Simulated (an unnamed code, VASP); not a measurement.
Two plane-wave programs on LaBrCl

```
La Cl Br
1.0
     3.95874    0.00000    0.00000
    -1.97937    3.42837    0.00000
     0.00000    0.00000   32.00000
La Cl Br
1 1 1
Cartesian
  0.0000 0.0000 16.0697
  0.0000 2.2856 17.8499
  0.0000 2.2856 14.0804
```

Change from the starting cell: biaxial strain -0.020, atoms relaxed.

Alike in both runs: functional PBE; dispersion D3(BJ); k mesh 9 × 9 × 1; occupations gaussian, width 0.02 eV; collinear spin.

The unnamed code relaxed the structure, and its values are those at the end. VASP's run is a single point on that final structure, the one shown.

```csv
,VASP,unnamed code
version,VASP 6.6.1,unnamed code
potentials or method,"VASP PAW PBE potentials, release 64 (La, Cl, Br)","scalar-relativistic, plane waves, PAW"
plane-wave cutoff (eV),520,420
valence electrons in the cell,25,25
```

```csv
,VASP,unnamed code,unnamed code less VASP
gap on the k mesh at the Fermi level (eV),0.55,0.55,+0.001
least direct gap on the mesh (eV),1.01,0.98,-0.034
rms of the force components (eV/Å),0.005,0.001,-0.0040
net moment per atom (μB),0.33,0.33,0.000
size of the moment on the site where the two differ most (μB),0.42,0.33,-0.091
```

Site moments also hang on the region over which each program counts them. The unnamed code warned: «stress_scf_threshold_loose».

Caveats: spin-orbit coupling is left out, which moves the levels of the heavy elements.
